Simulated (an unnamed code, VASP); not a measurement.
**ZrB3Se2 in VASP and in the unnamed code**

Contents of INCAR:

```
SYSTEM = ZrB3Se2
ALGO = Normal
EDIFF = 1E-6
EDIFFG = -0.04
ENCUT = 600
GGA = PE
IBRION = 2
ISIF = 3
ISMEAR = 0
LASPH = .True.
LCHARG = .False.
LREAL = .False.
LWAVE = .False.
NELM = 60
NSW = 90
PREC = Accurate
SIGMA = 0.1
```

The input KPOINTS:

```
k-points
0
Gamma
  4 4 4
  0 0 0
```

The input POSCAR:

```
ZrB3Se2
1.0
    3.5244074900      2.0348176100      2.8776666700
   -3.5244074900      2.0348176100      2.8776666700
    0.0000000000     -4.0696352300      2.8776666700
Zr B Se
1 3 2
Direct
    0.0000000000      0.0000000000      0.0000000000
    0.5000000000      0.5000000000      0.0000000000
    0.5000000000      0.0000000000      0.5000000000
    0.0000000000      0.5000000000      0.5000000000
    0.7500000000      0.7500000000      0.7500000000
    0.2500000000      0.2500000000      0.2500000000
```

Input for the unnamed code:

```yaml
crystal:
  lattice:
    - [3.52440749, 2.03481761, 2.87766667]
    - [-3.52440749, 2.03481761, 2.87766667]
    - [0.0, -4.06963523, 2.87766667]
  atoms:
    - { symbol: Zr, position: [0.0, 0.0, 0.0] }
    - { symbol: B, position: [0.5, 0.5, 0.0] }
    - { symbol: B, position: [0.5, 0.0, 0.5] }
    - { symbol: B, position: [0.0, 0.5, 0.5] }
    - { symbol: Se, position: [0.75, 0.75, 0.75] }
    - { symbol: Se, position: [0.25, 0.25, 0.25] }
basis:
  ecutwfc: 420
kpoints:
  mp_grid: { grid: [4, 4, 4] }
hamiltonian:
  xc: pbe
scf:
  occupations: { method: gaussian, width: 0.1 }
  lower_state_search: "off"
output:
  forces: true
  stress: true
  eigenvalues: true
relax:
  adjacent_minimum: "off"
  f_tol: 0.04
  max_steps: 70
  cell: { stress_tol: 0.4 }
```

Alike in both runs: task relaxation of cell and atoms; functional PBE; k mesh 4 × 4 × 4; occupations gaussian, width 0.1 eV; no spin polarisation.

```csv
,VASP,unnamed code
version,VASP 6.6.1,unnamed code
potentials or method,"VASP PAW PBE potentials, release 64 (Zr_sv, B, Se)","scalar-relativistic, plane waves, PAW"
plane-wave cutoff (eV),600,420
valence electrons in the cell,33,53
```

```csv
,VASP,unnamed code,unnamed code less VASP
"gap on the k mesh at the Fermi level, each at its own relaxed structure (eV)",none,none,-
relaxed volume (Å³/atom),17.70,17.67,-0.031
relaxed cell length with the largest relative difference (Å),4.742,4.740,-0.0025
energy change over the relaxation (meV/atom),-824,-824,+0.5
```

A gap of «none» marks a metal or a gap that the smearing closes. The two sets of potentials don't hold the same shells in valence.

Cost of the runs:

- unnamed code: 34 s of wall time on 1 thread of an Intel Xeon Platinum 8259CL (Skylake/Cascade Lake), started by `dft run input.yaml --threads 1 --pin off --max-ram 2048MiB --backend cpu --events-out ev --progress --plain --runs-dir out`.

Each time is that of a single run on a host shared with other jobs, which can slow it. The unnamed code's time covers its whole relaxation, of 9 steps. The unnamed code was a development build.
